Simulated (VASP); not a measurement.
# A VASP study of CdSnS2 (vdW-DF): structure first, properties next, part 2 of 4

What structure does CdSnS2 take at this level, and what are its properties? The cell is invented: it takes the structure of a Materials Project entry for CdSnTe2 (space group 166 there), with some of its atoms replaced by other elements, volume scaled by an estimate. It may not be a known or stable phase.

VASP 6.6.1; vdW-DF; plane waves and PAW (Sn_d, Cd, S); invented cell.

So far, gap on the k-mesh (eV): step 2 (rough relaxation of the start cell) 0.938. The relaxed cell has a = 4.109, c = 19.922 Å (conventional setting).

## (3) Full relaxation (vdW-DF)

Properties are meant for the cell that this level of theory prefers, so cell and atoms are relaxed first (ISIF = 3) until forces and stress are small; EDIFFG sets the threshold.

Contents of INCAR:

```
SYSTEM = CdSnS2
PREC = Accurate
ENCUT = 400
EDIFF = 1E-06
NELM = 100
ISMEAR = 0
SIGMA = 0.05
LREAL = .FALSE.
ALGO = Normal
GGA = RE
AGGAC = 0
LUSE_VDW = .TRUE.
LASPH = .TRUE.
NBANDS = 25
LORBIT = 11
LWAVE = .FALSE.
LCHARG = .FALSE.
KPAR = 2
IBRION = 2
NSW = 60
ISIF = 3
EDIFFG = -0.01
```

Contents of POSCAR:

```
CdSnS2
1.0
    2.0547406862      1.1863046174      6.6407399851
   -2.0547406862      1.1863046174      6.6407399851
    0.0000000000     -2.3726102070      6.6407399843
Sn Cd S
1 1 2
Direct
    0.5000000000      0.5000000000      0.5000000000
    0.0000000000      0.0000000000      0.0000000000
    0.7441836019      0.7441836019      0.7441836019
    0.2558163981      0.2558163981      0.2558163981
```

Contents of KPOINTS:

```
Automatic mesh
0
Gamma
8 8 8
0 0 0
```

Potentials, in the order of the species: Sn_d, Cd and S (PBE family, release 64).

The run is started by

```console
$ mpirun -np 2 vasp_std
```

Output:

```text
[banner, memory and clock lines left out]
running    2 mpi-ranks, on    1 nodes
 distrk:  each k-point on    1 cores,    2 groups
 distr:  one band on    1 cores,    1 groups

 POSCAR found type information on POSCAR SnCdS
 POSCAR found :  3 types and       4 ions
 [... a notice as in an earlier step ...]

 [... a notice as in an earlier step ...]

 LDA part: xc-table for (Slater+PW92), standard interpolation
 POSCAR, INCAR and KPOINTS ok, starting setup
 FFT: planning ... GRIDC
 FFT: planning ... GRID_SOFT
 FFT: planning ... GRID
 WAVECAR not read
 entering main loop
       N       E                     dE             d eps       ncg     rms          rms(c)
DAV:   1     0.305319453683E+03    0.30532E+03   -0.16355E+04  3326   0.149E+03
DAV:   2     0.274969255782E+02   -0.27782E+03   -0.27005E+03  3400   0.406E+02
DAV:   3    -0.383346388000E+01   -0.31330E+02   -0.30713E+02  4113   0.126E+02
DAV:   4    -0.479978661927E+01   -0.96632E+00   -0.96438E+00  3640   0.234E+01
DAV:   5    -0.482472870886E+01   -0.24942E-01   -0.24937E-01  4478   0.396E+00    0.814E+00
DAV:   6    -0.360702039671E+01    0.12177E+01   -0.31354E+00  3737   0.119E+01    0.698E+00
DAV:   7    -0.361744939679E+01   -0.10429E-01   -0.59281E-01  3817   0.399E+00    0.390E+00
DAV:   8    -0.362870052196E+01   -0.11251E-01   -0.48688E-02  3769   0.202E+00    0.482E-01
DAV:   9    -0.362865705949E+01    0.43462E-04   -0.10276E-02  4111   0.766E-01    0.122E-01
DAV:  10    -0.362916060994E+01   -0.50355E-03   -0.12188E-03  3507   0.236E-01    0.815E-02
DAV:  11    -0.362939401932E+01   -0.23341E-03   -0.21346E-04  3706   0.873E-02    0.395E-02
DAV:  12    -0.362943554092E+01   -0.41522E-04   -0.56823E-05  3795   0.594E-02    0.119E-02
DAV:  13    -0.362943832460E+01   -0.27837E-05   -0.44875E-06  3808   0.129E-02    0.262E-03
DAV:  14    -0.362943852853E+01   -0.20393E-06   -0.40084E-07  2569   0.424E-03
   1 F= -.36294385E+01 E0= -.36294385E+01  d E =-.362944E+01
 curvature:   0.00 expect dE= 0.000E+00 dE for cont linesearch  0.000E+00
 trial: gam= 0.00000 g(F)=  0.102E-03 g(S)=  0.491E-03 ort = 0.000E+00 (trialstep = 0.100E+01)
 search vector abs. value=  0.593E-03
 bond charge predicted
       N       E                     dE             d eps       ncg     rms          rms(c)
DAV:   1    -0.363519348624E+01   -0.57552E-02   -0.13266E-01  3905   0.403E+00    0.534E-01
DAV:   2    -0.363052051608E+01    0.46730E-02   -0.11166E-02  3896   0.124E+00    0.191E-01
DAV:   3    -0.362979630231E+01    0.72421E-03   -0.18659E-03  3949   0.446E-01    0.125E-01
DAV:   4    -0.362972526040E+01    0.71042E-04   -0.15718E-04  4408   0.121E-01    0.315E-02
DAV:   5    -0.362971743700E+01    0.78234E-05   -0.30953E-05  4408   0.550E-02    0.141E-02
DAV:   6    -0.362971936213E+01   -0.19251E-05   -0.32318E-06  3436   0.167E-02    0.546E-03
DAV:   7    -0.362971935421E+01    0.79299E-08   -0.10414E-07  1789   0.274E-03
   2 F= -.36297194E+01 E0= -.36297194E+01  d E =-.280826E-03
[...]
3 F= -.36297201E+01 E0= -.36297201E+01  d E =-.281589E-03
[...]
4 F= -.36297881E+01 E0= -.36297881E+01  d E =-.679952E-04
 trial-energy change:   -0.000068  1 .order   -0.000068   -0.000084   -0.000051
 step:   2.4908(harm=  2.4908)  dis= 0.00352  next Energy=    -3.629826 (dE=-0.106E-03)
 bond charge predicted
       N       E                     dE             d eps       ncg     rms          rms(c)
DAV:   1    -0.362987422308E+01   -0.85539E-04   -0.13895E-02  3280   0.730E-01    0.749E-02
DAV:   2    -0.362986490303E+01    0.93201E-05   -0.73473E-04  4001   0.205E-01    0.419E-02
DAV:   3    -0.362984288689E+01    0.22016E-04   -0.29854E-05  4408   0.539E-02    0.260E-02
DAV:   4    -0.362983254915E+01    0.10338E-04   -0.12637E-05  4822   0.386E-02    0.683E-03
DAV:   5    -0.362983163239E+01    0.91675E-06   -0.26422E-06  2892   0.130E-02
   5 F= -.36298316E+01 E0= -.36298316E+01  d E =-.111515E-03
 curvature:  -1.46 expect dE=-0.765E-06 dE for cont linesearch -0.866E-07
 trial: gam=-0.03001 g(F)=  0.200E-06 g(S)=  0.324E-06 ort = 0.243E-05 (trialstep = 0.129E+01)
 search vector abs. value=  0.468E-06
 reached required accuracy - stopping structural energy minimisation
```

It took 12 min on 2 MPI ranks of Intel Xeon 6975P-C (Granite Rapids), shared host; peak memory 1.8 GiB.

OUTCAR, selected parts (step 3):

```text
  LATTYP: Found a trigonal (rhomboedric) cell.
 ALAT       =     7.0518582999
 COS(alpha) =     0.8302003140

The static configuration has the point symmetry D_3d.

 Found     65 irreducible k-points:

   k-points           NKPTS =     65   k-points in BZ     NKDIM =     65   number of bands    NBANDS=     25

   dimension x,y,z NGX =    48 NGY =   48 NGZ =   48
   dimension x,y,z NGXF=    96 NGYF=   96 NGZF=   96

   ENCUT  =  400.0 eV  29.40 Ry    5.42 a.u.  11.50 11.50 11.50*2*pi/ulx,y,z

   NELECT =      38.0000    total number of electrons

 E-fermi :   4.5804

 k-point     1 :       0.0000    0.0000    0.0000
  band No.  band energies     occupation
    ...
     15       2.5609      2.00000
     16       2.6128      2.00000
     17       2.6128      2.00000
     18       2.9963      2.00000
     19       2.9963      2.00000
     20       5.9186      0.00000
     21       7.1755      0.00000
     22       7.1755      0.00000
     23       7.5431      0.00000
     24      11.4098      0.00000
    ...

 k-point     2 :       0.1250   -0.0000    0.0000
  band No.  band energies     occupation
    ...
     15       2.1517      2.00000
     16       2.5306      2.00000
     17       2.6095      2.00000
     18       2.8157      2.00000
     19       3.5609      2.00000
     20       5.9877      0.00000
     21       6.5978      0.00000
     22       7.4190      0.00000
     23       8.6657      0.00000
     24      10.4256      0.00000
    ...

Total vdW correction in eV:      6.9277254

  Total        0.0033063      0.0033063     -0.0022370     -0.0000000      0.0000000      0.0000000
  in kB        0.0547232      0.0547231     -0.0370252     -0.0000000      0.0000000      0.0000000
  external PRESSURE =       0.0241404 kB  Pullay stress =       0.0000000 kB

  energy-cutoff  :      400.00
  volume of cell :       96.80
      direct lattice vectors                 reciprocal lattice vectors
     2.051066145  1.184183121  6.642444114     0.243775658  0.140743959  0.050182338
    -2.051066145  1.184183121  6.642444114    -0.243775658  0.140743959  0.050182338
    -0.000000000 -2.368367214  6.642444114     0.000000000 -0.281487919  0.050182318

 POSITION                                       TOTAL-FORCE (eV/Angst)
 -----------------------------------------------------------------------------------
     -0.00000     -0.00000      9.96367        -0.000000      0.000000      0.000000
     -0.00000     -0.00000      0.00000         0.000000      0.000000      0.000000
     -0.00000     -0.00000     14.83462        -0.000000     -0.000000      0.001439
     -0.00000     -0.00000      5.09272         0.000000      0.000000     -0.001439
 -----------------------------------------------------------------------------------
    total drift:                                0.000000      0.000000     -0.000000

  FREE ENERGIE OF THE ION-ELECTRON SYSTEM (eV)
  ---------------------------------------------------
  free  energy   TOTEN  =        -3.6298316324 eV

  energy  without entropy=       -3.6298316324  energy(sigma->0) =       -3.62983163

Total vdW correction in eV:      6.9277198

 total charge
# of ion       s       p       d       tot
------------------------------------------
    1        1.434   0.576   9.986  11.996
    2        0.384   0.206   9.580  10.170
    3        1.361   2.352   0.000   3.714
    4        1.361   2.352   0.000   3.714
--------------------------------------------------
tot          4.541   5.486  19.566  29.593

[... 2 parts as in an earlier step ...]

[... 7 further parts left out ...]
```

Step by step:

| step | energy less that of the first step (eV) | largest force (eV/Å) | pressure (GPa) | volume (Å³) |
| --- | --- | --- | --- | --- |
| 1 | 0.0000 | 0.0325 | -0.19 | 97.12 |
| 2 | -0.0003 | 0.0232 | 0.05 | 96.73 |
| 3 | -0.0003 | 0.0238 | 0.04 | 96.74 |
| 4 | -0.0003 | 0.0145 | 0.02 | 96.77 |
| 5 | -0.0004 | 0.0014 | 0.00 | 96.80 |

```
conventional cell, symmetrised  before   after  change
                         a (Å)   4.109   4.102  -0.2 %
                         b (Å)   4.109   4.102  -0.2 %
                         c (Å)  19.922  19.927  +0.0 %
              volume (Å³/atom)   24.28   24.20  -0.3 %
```

Final coordinates:

```
Sn Cd S
1.0
     2.05107    1.18418    6.64244
    -2.05107    1.18418    6.64244
     0.00000   -2.36837    6.64244
Sn Cd S
1 1 2
Direct
  0.50000 0.50000 0.50000
  0.00000 0.00000 0.00000
  0.74444 0.74444 0.74444
  0.25556 0.25556 0.25556
```

This step gave:

* irreducible k-points: 65
* free energy (TOTEN): -3.630 eV
* Fermi energy: 4.580 eV
* pressure: 0.002414 GPa
* valence top at k: 0.5, 0.375, 0.375
* conduction bottom at k: 0.5, 0, 0
* least direct gap at k: 0.5, 0.5, 0.5
* SCF cycles over all ionic steps: 35
* gap on the k-mesh: 0.6003 eV
* least direct gap on the k-mesh: 0.8575 eV

It ends with a largest force of 0.001 eV/Å and a pressure of 0.00 GPa.

## (4) Density, ELF and potential (vdW-DF)

A single point on the relaxed cell gives a clean self-consistent state, with density, ELF and potential written out.

Changes to INCAR since step 3:

```diff
@@ -16,7 +16,5 @@
 LWAVE = .FALSE.
-LCHARG = .FALSE.
-KPAR = 2
-IBRION = 2
-NSW = 60
-ISIF = 3
-EDIFFG = -0.01
+LCHARG = .TRUE.
+ISIF = 2
+LELF = .TRUE.
+LVHAR = .TRUE.
```

Contents of POSCAR:

```
CdSnS2
1.0
    2.0510661451      1.1841831214      6.6424441144
   -2.0510661451      1.1841831214      6.6424441144
    0.0000000000     -2.3683672135      6.6424441137
Sn Cd S
1 1 2
Direct
    0.5000000000      0.5000000000      0.5000000000
    0.0000000000      0.0000000000      0.0000000000
    0.7444356324      0.7444356324      0.7444356324
    0.2555643676      0.2555643676      0.2555643676
```

KPOINTS is that of step 3.

The run is started by

```console
$ mpirun -np 2 vasp_std
```

Output:

```text
[banner, memory and clock lines left out]
running    2 mpi-ranks, on    1 nodes
 distrk:  each k-point on    2 cores,    1 groups
 distr:  one band on    1 cores,    2 groups

 POSCAR found type information on POSCAR SnCdS
 POSCAR found :  3 types and       4 ions
 [... a notice as in an earlier step ...]

 [... a notice as in an earlier step ...]

 LDA part: xc-table for (Slater+PW92), standard interpolation
|                                                                             |
|           W    W    AA    RRRRR   N    N  II  N    N   GGGG   !!!           |
|           W    W   A  A   R    R  NN   N  II  NN   N  G    G  !!!           |
|           W    W  A    A  R    R  N N  N  II  N N  N  G       !!!           |
|           W WW W  AAAAAA  RRRRR   N  N N  II  N  N N  G  GGG   !            |
|           WW  WW  A    A  R   R   N   NN  II  N   NN  G    G                |
|           W    W  A    A  R    R  N    N  II  N    N   GGGG   !!!           |
|                                                                             |
|     The number of bands has been changed from the values supplied in        |
|     The orbitals not found in the WAVECAR file will be initialized with     |
|     random numbers, which is usually adequate. For correlated               |
|     calculations, however, you should redo the groundstate calculation.     |
|     I found NBANDS = 25. Now, NBANDS = 26.                                  |
|                                                                             |

 POSCAR, INCAR and KPOINTS ok, starting setup
 FFT: planning ... GRIDC
 FFT: planning ... GRID_SOFT
 FFT: planning ... GRID
 WAVECAR not read
 entering main loop
       N       E                     dE             d eps       ncg     rms          rms(c)
DAV:   1     0.308046507550E+03    0.30805E+03   -0.16180E+04  3500   0.144E+03
DAV:   2     0.288019969343E+02   -0.27924E+03   -0.27025E+03  3574   0.399E+02
DAV:   3    -0.370825438525E+01   -0.32510E+02   -0.31939E+02  4206   0.125E+02
DAV:   4    -0.479199723491E+01   -0.10837E+01   -0.10811E+01  3874   0.235E+01
DAV:   5    -0.481858332815E+01   -0.26586E-01   -0.26579E-01  4506   0.395E+00    0.818E+00
DAV:   6    -0.360764568731E+01    0.12109E+01   -0.28071E+00  3886   0.114E+01    0.700E+00
DAV:   7    -0.361720117160E+01   -0.95555E-02   -0.56390E-01  3768   0.385E+00    0.391E+00
DAV:   8    -0.362811601100E+01   -0.10915E-01   -0.42793E-02  3926   0.185E+00    0.522E-01
DAV:   9    -0.362849756311E+01   -0.38155E-03   -0.82927E-03  4046   0.678E-01    0.122E-01
DAV:  10    -0.362900798062E+01   -0.51042E-03   -0.11548E-03  3616   0.224E-01    0.835E-02
DAV:  11    -0.362923551618E+01   -0.22754E-03   -0.19594E-04  3596   0.819E-02    0.396E-02
DAV:  12    -0.362927714455E+01   -0.41628E-04   -0.53935E-05  3830   0.574E-02    0.143E-02
DAV:  13    -0.362928034583E+01   -0.32013E-05   -0.51017E-06  3780   0.133E-02    0.278E-03
DAV:  14    -0.362928051791E+01   -0.17207E-06   -0.34754E-07  2696   0.394E-03
   1 F= -.36292805E+01 E0= -.36292805E+01  d E =-.135270E-18
```

Wall time 2.6 min (2 MPI ranks); peak memory 1.1 GiB.

OUTCAR, selected parts (step 4):

```text
  LATTYP: Found a trigonal (rhomboedric) cell.
 ALAT       =     7.0520369972
 COS(alpha) =     0.8308156591

The static configuration has the point symmetry D_3d.

 Found     65 irreducible k-points:

   k-points           NKPTS =     65   k-points in BZ     NKDIM =     65   number of bands    NBANDS=     26

   NELECT =      38.0000    total number of electrons

 E-fermi :   4.6654

 k-point     1 :       0.0000    0.0000    0.0000
  band No.  band energies     occupation
    ...
     15       2.5610      2.00000
     16       2.6128      2.00000
     17       2.6128      2.00000
     18       2.9964      2.00000
     19       2.9964      2.00000
     20       5.9186      0.00000
     21       7.1755      0.00000
     22       7.1755      0.00000
     23       7.5431      0.00000
     24      11.4098      0.00000
    ...

 k-point     3 :       0.2500   -0.0000    0.0000
  band No.  band energies     occupation
    ...
     15       0.8989      2.00000
     16       2.3319      2.00000
     17       2.4547      2.00000
     18       2.4695      2.00000
     19       3.9704      2.00000
     20       5.7245      0.00000
     21       7.2685      0.00000
     22       7.8437      0.00000
     23       8.1862      0.00000
     24       9.7803      0.00000
    ...

Total vdW correction in eV:      6.9277084

  Total        0.0010923      0.0010923     -0.0012629      0.0000000      0.0000000      0.0000000
  in kB        0.0180783      0.0180783     -0.0209019      0.0000000      0.0000000      0.0000000
  external PRESSURE =       0.0050849 kB  Pullay stress =       0.0000000 kB

  energy-cutoff  :      400.00
  volume of cell :       96.80
      direct lattice vectors                 reciprocal lattice vectors
     2.051066145  1.184183121  6.642444114     0.243775658  0.140743959  0.050182338
    -2.051066145  1.184183121  6.642444114    -0.243775658  0.140743959  0.050182338
     0.000000000 -2.368367214  6.642444114     0.000000000 -0.281487919  0.050182318

 POSITION                                       TOTAL-FORCE (eV/Angst)
 -----------------------------------------------------------------------------------
      0.00000     -0.00000      9.96367        -0.000000     -0.000000      0.000000
      0.00000      0.00000      0.00000         0.000000      0.000000     -0.000000
      0.00000     -0.00000     14.83462         0.000000     -0.000000      0.001895
      0.00000     -0.00000      5.09272         0.000000      0.000000     -0.001895
 -----------------------------------------------------------------------------------
    total drift:                                0.000000      0.000000     -0.000000

  FREE ENERGIE OF THE ION-ELECTRON SYSTEM (eV)
  ---------------------------------------------------
  free  energy   TOTEN  =        -3.6292805179 eV

  energy  without entropy=       -3.6292805179  energy(sigma->0) =       -3.62928052

Total vdW correction in eV:      6.9277065

 total charge
# of ion       s       p       d       tot
------------------------------------------
    1        1.434   0.576   9.986  11.996
    2        0.384   0.206   9.580  10.169
    3        1.361   2.352   0.000   3.714
    4        1.361   2.352   0.000   3.714
--------------------------------------------------
tot          4.541   5.486  19.566  29.593

[... 5 parts as in an earlier step ...]

[... 5 further parts left out ...]
```

Numbers from this step:

| Property | Result |
| --- | --- |
| SCF cycles | 14 |
| bands | 26 |
| free energy (TOTEN) | -3.629 eV |
| Fermi energy | 4.665 eV |
| pressure | 5.08e-4 GPa |
| gap on the k-mesh | 0.6002 eV |
| least direct gap on the k-mesh | 0.8573 eV |

Valence electrons inside each PAW sphere by angular momentum. Sphere charges, by row:

```csv
atom,s (e),p (e),d (e),tot (e)
Sn1,1.434,0.576,9.986,12
Cd2,0.384,0.206,9.58,10.17
S3,1.361,2.352,0,3.714
S4,1.361,2.352,0,3.714
```

Electrostatic potential energy in the ac plane of the conventional cell at fractional y = 0.000, with atoms of Sn and Cd and S within 0.2 Å of it. With pseudopotentials it is smooth inside the atoms' cores, unlike the true potential.

Ten even steps from '_' (-71 eV) to '@' (3 eV), each cell a mean:
```
####%%%%@@@@@@@@@@@@@@%%####
@@@@@@@@@@@@@@@@@@@@@@@@@@@@
@@@@@@@@@@@@@@@@@@@@@@@@@@@@
@@@@@@@@@@@@@@@@@@@@@@@@@@@@
@@@@@@@@@@@@@@@@@@@@@@@@@@@@
..::**@@@@@@@@@@@@@@@@%%==::
..::**@@@@@@@@@@@@@@@@%%==..
@@@@@@@@@@@@@@@@@@@@@@@@@@@@
@@@@@@@@@@@@@@@@@@@@@@@@@@@@
@@@@@@@@@@@@@@@@@@@@@@@@@@@@
##%%@@@@@@@@@@@@@@@@@@@@%%%%
____--##@@@@@@@@@@@@%%++..__
__..==##@@@@@@@@@@@@%%**::..
%%@@@@@@@@@@@@@@@@@@@@@@@@@@
@@@@@@@@@@@@@@@@@@@@@@@@@@@@
@@@@@@@@@@@@@@@@@@@@@@@@@@@@
%%%%@@@@@@@@@@@@@@@@@@@@@@%%
____++%%@@@@@@@@@@@@@@##::__
--==##@@@@@@@@@@@@@@@@%%**--
@@@@@@@@@@@@@@@@@@@@@@@@@@@@
@@@@@@@@@@@@@@@@@@@@@@@@@@@@
@@@@@@@@@@@@@@@@@@@@@@@@@@@@
%%@@@@@@@@@@@@@@@@@@@@@@@@%%
######%%@@@@@@@@@@@@@@%%####
```
Columns run along a (4.1 Å; values clipped at the 3rd and 97th percentile), rows up along c (19.9 Å), edges of the conventional cell, whose origin can differ from the input's. Atoms in or near the plane, at fractional coordinates: Sn at (0.00, 0.50), Cd at (0.00, 0.00), S at (0.00, 0.74), S at (0.00, 0.26).

ELF in the ac plane of the conventional cell at fractional y = 0.000, with atoms of Sn and Cd and S within 0.2 Å of it. It is the smooth field of the valence electrons, not physical close to the nuclei.

Ten even steps from '_' (0.02) to '@' (0.84), each cell a mean:
```
__..::::..::::::::....::....
......::==**######++--......
______..--==++++++--::..____
______..::::------::..______
##**++--::::----::::::==++**
##@@@@%%**::..__..==##@@@@%%
##%%@@@@**::____..==##@@@@##
##**++--............::==**##
________....::::::....______
______::==**####**++--..____
----::::--==****++--::::----
--::====--........::--==--::
----====::::......::--====--
::::::::--++####**==::::::::
______..--++******==::..____
..______............______..
%%%%**==::..........--++##%%
**%%@@@@##--____..==%%@@@@##
%%@@@@%%++::......--**@@@@@@
++==--::::::------::::::==++
______..::::------::..______
______..--++****++==::..____
........--++####**==::......
____::::..............::..__
```
Columns run along a (4.1 Å), rows up along c (19.9 Å), edges of the conventional cell, whose origin can differ from the input's. Atoms in or near the plane, at fractional coordinates: Sn at (0.00, 0.50), Cd at (0.00, 0.00), S at (0.00, 0.74), S at (0.00, 0.26).

Valence density in the ac plane of the conventional cell at fractional y = 0.000, with atoms of Sn and Cd and S within 0.2 Å of it. It is the smooth field of the valence electrons, not physical close to the nuclei.

Ten steps, logarithmic in the rise over the least value, from '0' (0.02 × 1e0 e/Å³) to '9' (7.82 × 1e0 e/Å³), each cell a mean:
```
88632111112478
22111222221112
00001222221000
00001222211000
32211122211223
45542110123455
45542110123455
33221122211223
00001222211000
00011233221000
33221222211223
99742100113589
98632111112578
22111222221122
00011223221000
00001222211000
43321112112234
45542100123554
55432111113455
22111222211112
00001222211000
00011222221000
33211222221223
98642111113579
```
Columns run along a (4.1 Å), rows up along c (19.9 Å), edges of the conventional cell, whose origin can differ from the input's. Atoms in or near the plane, at fractional coordinates: Sn at (0.00, 0.50), Cd at (0.00, 0.00), S at (0.00, 0.74), S at (0.00, 0.26).

In this run the pressure is 0.00 GPa, small enough to go on.

[end of part 2 of 4]

[Lines on the potential files, build, host, timing and source positions are cut from VASP's logs without a mark.]

[Logs are printed without paths, hosts, clocks, repeated set-up lines and the standing remarks that a program may print on its own settings, such as how far it seeks lower states.]

[Hosts, paths, dates, database ids (printed as entryN), source tags and the programs' standing remarks are cut or masked in the printed files.]

[A measured line is paired with the nearest computed mode of its activity, which favours agreement.]

[In band tables of VASP the shares of atoms and orbitals are scaled to a sum of 1 inside the atoms' spheres.]
